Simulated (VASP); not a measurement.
# LiH4IO2 (P-1) in VASP: single point with PBE

Aim: the single point of LiH4IO2 with PBE.

All numbers are computed with VASP 6.6.1; they aren't measurements. Logs are shortened: lines on timing, memory, paths and dates and some standing lists are left out, and cuts for length are marked.

**1. The structure**

The typed cell holds 16 atoms: a = 5.432 Å, b = 6.815 Å, c = 6.942 Å, α = 61.90°, β = 80.72°, γ = 67.02°.

The cell was built by a generator and needn't be a form met in nature.

**2. Single point, PBE**

Contents of INCAR:

```
SYSTEM = LiH4IO2
  PREC = Accurate
  ENCUT = 520
  EDIFF = 1E-6
  ISMEAR = -1
  SIGMA = 0.1
  LREAL = Auto
  LASPH = .TRUE.
  NELM = 100
  ALGO = Fast
  ISIF = 2
  LWAVE = .FALSE.
  LCHARG = .FALSE.
  GGA = PE
  NBANDS = 40
```

Contents of KPOINTS:

```
Automatic mesh
0
Gamma
  4 3 3
  0.5 0.5 0
```

Contents of POSCAR:

```
LiH4IO2
1.0
    5.4324690000      0.0000000000      0.0000000000
    2.6606350000      6.2741630000      0.0000000000
    1.1195430000      3.0771040000      6.1217770000
I Li O H
2 2 4 8
Direct
    0.2530900000      0.1325200000      0.2233800000
    0.7469100000      0.8674800000      0.7766200000
    0.2970000000      0.4060000000      0.4800000000
    0.7030000000      0.5940000000      0.5200000000
    0.9850000000      0.7067000000      0.3080000000
    0.0150000000      0.2933000000      0.6920000000
    0.6060000000      0.4825000000      0.3072000000
    0.3940000000      0.5175000000      0.6928000000
    0.9791610000      0.7105540000      0.1678610000
    0.0208390000      0.2894460000      0.8321390000
    0.0718010000      0.8146800000      0.2871680000
    0.9281990000      0.1853200000      0.7128320000
    0.5646610000      0.6289100000      0.1726180000
    0.4353390000      0.3710900000      0.8273820000
    0.7270900000      0.3631560000      0.2638870000
    0.2729100000      0.6368440000      0.7361130000
```

Potentials or basis: VASP PAW PBE potentials, release 64 (I, Li_sv, O, H).

Run with:

```
cat potpaw_PBE.64/I/POTCAR potpaw_PBE.64/Li_sv/POTCAR potpaw_PBE.64/O/POTCAR potpaw_PBE.64/H/POTCAR > POTCAR
mpirun -np 1 vasp_std > vasp.out
```

OUTCAR:

```text
SYSTEM = LiH4IO2
   PREC = Accurate
   ENCUT = 520
   EDIFF = 1E-6
   ISMEAR = -1
   LREAL = Auto
   LASPH = .TRUE.
   NELM = 100
   ISIF = 2
   GGA = PE

 ion  position               nearest neighbor table
   1  0.253  0.133  0.223-
   2  0.747  0.867  0.777-
   3  0.297  0.406  0.480-   7 1.99   5 2.03   6 2.06   8 2.16
   4  0.703  0.594  0.520-   8 1.99   6 2.03   5 2.06   7 2.16
   5  0.985  0.707  0.308-  11 0.97   9 0.97   3 2.03   4 2.06
   6  0.015  0.293  0.692-  12 0.97  10 0.97   4 2.03   3 2.06
   7  0.606  0.483  0.307-  13 0.97  15 0.97   3 1.99   4 2.16
   8  0.394  0.517  0.693-  14 0.97  16 0.97   4 1.99   3 2.16
   9  0.979  0.711  0.168-   5 0.97
  10  0.021  0.289  0.832-   6 0.97
  11  0.072  0.815  0.287-   5 0.97
  12  0.928  0.185  0.713-   6 0.97
  13  0.565  0.629  0.173-   7 0.97
  14  0.435  0.371  0.827-   8 0.97
  15  0.727  0.363  0.264-   7 0.97
  16  0.273  0.637  0.736-   8 0.97

  LATTYP: Found a triclinic cell.
 ALAT       =    13.2331467309
 B/A-ratio  =     0.5183323436
 C/A-ratio  =     0.9258112516
 COS(alpha) =     0.0049485295
 COS(beta)  =     0.4738157327
 COS(gamma) =     0.8627360705

  Lattice vectors:

 A1 = (   7.0847600000,  -9.3512670000,  -6.1217770000)
 A2 = (   2.7718340000,  -6.2741630000,   0.0000000000)
 A3 = (   0.4215490000,   0.1199550000, -12.2435540000)

Analysis of symmetry for initial positions (statically):
=====================================================================
 Subroutine PRICEL returns:
 Original cell was already a primitive cell.

 Routine SETGRP: Setting up the symmetry group for a
 triclinic supercell.

 Subroutine GETGRP returns: Found  2 space group operations
 (whereof  2 operations were pure point group operations)
 out of a pool of  2 trial point group operations.

The static configuration has the point symmetry S_2 .

Analysis of symmetry for dynamics (positions and initial velocities):
=====================================================================
 Subroutine PRICEL returns:
 Original cell was already a primitive cell.

 Routine SETGRP: Setting up the symmetry group for a
 triclinic supercell.

 Subroutine GETGRP returns: Found  2 space group operations
 (whereof  2 operations were pure point group operations)
 out of a pool of  2 trial point group operations.

The dynamic configuration has the point symmetry S_2 .

[... 121 lines left out ...]
   EDIFFG = 0.1E-04   stopping-criterion for IOM
   NSW    =      0    number of steps for IOM
   IBRION =     -1    ionic relax: 0-MD 1-quasi-New 2-CG
   NFREE  =      0    steps in history (QN), initial steepest desc. (CG)
   ISIF   =      2    stress and relaxation
   ISYM   =      2    0-nonsym 1-usesym 2-fastsym
   POTIM  = 0.5000    time-step for ionic-motion
   TEBEG  =    0.0;   TEEND  =   0.0 temperature during run
   PSTRESS=    0.0 pullay stress
   NELECT =      52.0000    total number of electrons
   NUPDOWN=      -1.0000    fix difference up-down
   EMIN   =  10.00;   EMAX   =-10.00  energy-range for DOS
   EFERMI =   0.00;   METHOD = LEGACY
   ISMEAR =    -1;   SIGMA  =   0.10  broadening in eV -4-tet -1-fermi 0-gaus
   EFERMI_NEDOS =   21; number of points for ismear=-14 and -15
   IALGO  =     68    algorithm
   IMIX   =      4    mixing-type and parameters
     AMIX     =   0.40;   BMIX     =  1.00
     AMIX_MAG =   1.60;   BMIX_MAG =  1.00
  volume/ion in A,a.u.               =      13.04        88.00
  Fermi-wavevector in a.u.,A,eV,Ry     =   1.030226  1.946844 14.440750  1.061365
  Thomas-Fermi vector in A             =   2.164313
   LORBIT       =      0    0 simple, 1 ext, 2 COOP (PROOUT), +10 PAW based schemes
   GGA     = PE    functional components
   LHFCALC =     F    Hartree Fock is set to
   AEXX    =    0.0000 exact exchange contribution
   IVDW    =     0    specifies the selected vdW correction
   LEPSILON=     F    determine dielectric tensor
   LRPA    =     F    only Hartree local field effects (RPA)
 non-spin polarized calculation
 RMM-DIIS sequential band-by-band and
  energy-cutoff  :      520.00
  volume of cell :      208.66
 maximum number of plane-waves:      5641
   NGX = 21   NGY = 25   NGZ = 25

 number of electron      51.9999999 magnetization

 Free energy of the ion-electron system (eV)
  ---------------------------------------------------
  ext. energy  EPLUGINS =         0.00000000
  ---------------------------------------------------
  free energy    TOTEN  =       -71.22454045 eV

  energy without entropy =      -71.22454045  energy(sigma->0) =      -71.22454045

 E-fermi :   2.4277     XC(G=0):  -7.8652

 val. band max:        0.3149762608   @ k =   0.3750  -0.1667   0.3333
 cond. band min:       4.3223553790   @ k =   0.1250   0.1667   0.0000
 fundamental gap:      4.0073791182
 Fermi energy:         2.4277132430

 k-point     1 :       0.1250    0.1667    0.0000
  band No.  band energies     occupation
      1     -43.8301      2.00000
      2     -43.8212      2.00000
      3     -20.6708      2.00000
      4     -20.5593      2.00000
      5     -20.4049      2.00000
      6     -20.3384      2.00000
[... 727 lines left out ...]
     37       9.1867      0.00000
     38       9.6229      0.00000
 [bands above 38 left out]

------------------------ aborting loop because EDIFF is reached ----------------------------------------

  FORCE on cell =-STRESS in cart. coord.  units (eV):
  Direction    XX          YY          ZZ          XY          YZ          ZX
  --------------------------------------------------------------------------------------
  -------------------------------------------------------------------------------------
  Total        1.9333666      3.7328331      4.5410442     -0.1308801     -0.5316828     -0.2005517
  in kB       14.8454798     28.6627991     34.8687000     -1.0049716     -4.0825607     -1.5399487
  external PRESSURE =      26.1256596 kB  Pullay stress =       0.0000000 kB

 VOLUME and BASIS-vectors are now :
 -----------------------------------------------------------------------------
  energy-cutoff  :      520.00
  volume of cell :      208.66
      direct lattice vectors                 reciprocal lattice vectors
     5.432469000  0.000000000  0.000000000     0.184078363 -0.078060665  0.005573078
     2.660635000  6.274163000  0.000000000     0.000000000  0.159383809 -0.080114084
     1.119543000  3.077104000  6.121777000     0.000000000  0.000000000  0.163351262

 POSITION                                       TOTAL-FORCE (eV/Angst)
 -----------------------------------------------------------------------------------
      1.97757      1.51882      1.36748        -0.028029     -0.053008     -0.077731
      7.23507      7.83245      4.75429         0.028029      0.053008      0.077731
      3.23104      4.02432      2.93845        -0.193869     -0.102784      0.233344
      5.98161      5.32695      3.18332         0.193869      0.102784     -0.233344
      7.57607      5.38170      1.88551        -0.313912     -0.684910      0.903539
      1.63658      3.96957      4.23627         0.313912      0.684910     -0.903539
[... 8 lines left out ...]
      5.21155      3.09051      1.61546         0.520666     -0.823859     -0.049881
      4.00109      6.26076      4.50632        -0.520666      0.823859      0.049881
 -----------------------------------------------------------------------------------
    total drift:                                0.000000      0.000000      0.000000

  FREE ENERGIE OF THE ION-ELECTRON SYSTEM (eV)
  ---------------------------------------------------
  free  energy   TOTEN  =       -71.2245404545 eV

  energy  without entropy=      -71.2245404512  energy(sigma->0) =      -71.22454045
```

OSZICAR:

```text
N       E                     dE             d eps       ncg     rms          rms(c)
DAV:   1     0.347576910841E+03    0.34758E+03   -0.23064E+04  1440   0.118E+03
DAV:   2    -0.364168252060E+02   -0.38399E+03   -0.36901E+03  1720   0.278E+02
DAV:   3    -0.752622603899E+02   -0.38845E+02   -0.38670E+02  2088   0.887E+01
[... 15 lines left out ...]
RMM:  19    -0.712245308185E+02   -0.87172E-05   -0.88076E-05  2702   0.339E-02    0.123E-02
RMM:  20    -0.712245357568E+02   -0.49382E-05   -0.49613E-05  2611   0.252E-02    0.965E-03
RMM:  21    -0.712245380778E+02   -0.23210E-05   -0.26616E-05  2414   0.191E-02    0.777E-03
RMM:  22    -0.712245394858E+02   -0.14080E-05   -0.14866E-05  2134   0.154E-02    0.730E-03
RMM:  23    -0.712245404545E+02   -0.96871E-06   -0.88479E-06  2044   0.133E-02
   1 F= -.71224540E+02 E0= -.71224540E+02  d E =-.326824E-08
```

Wall time 3.7 min (1 thread of AMD EPYC 9R45 (Zen 5), shared host); peak memory 0.36 GiB.

Results:

| Quantity | Value |
| --- | --- |
| Free energy | -71.2245 eV |
| Largest force | 1.214 eV/Å |
| Band gap on the k mesh | 4.01 eV, indirect (least direct gap 4.05 eV) |

Forces in eV/Å, atoms in the order of the input:
```
I   -0.028 -0.053 -0.078
I    0.028  0.053  0.078
Li  -0.194 -0.103  0.233
Li   0.194  0.103 -0.233
O   -0.314 -0.685  0.904
O    0.314  0.685 -0.904
O   -0.490  0.426  0.865
O    0.490 -0.426 -0.865
H   -0.292 -0.144 -0.919
H    0.292  0.144  0.919
H    0.552  1.048 -0.265
H   -0.552 -1.048  0.265
H    0.089  0.459 -0.917
H   -0.089 -0.459  0.917
H    0.521 -0.824 -0.050
H   -0.521  0.824  0.050
```

Levels at points of the mesh, in eV from the valence-band top:
```tsv
k point	band 24	band 25	band 26	band 27	band 28	band 29
(0.12, 0.17, 0.00)	-0.61	-0.16	-0.04	4.01	5.49	6.06
```

Caveat: the cutoff is under 1.25 times the usual one of these potentials, so pressure, stress and relaxed cells hold a basis-set (Pulay) error; spin-orbit coupling is left out, which moves the levels of the heavy elements; forces of over 1 eV/Å show positions far from the minimum, so gaps and moduli don't describe the material at rest. A k mesh can miss the band edges.
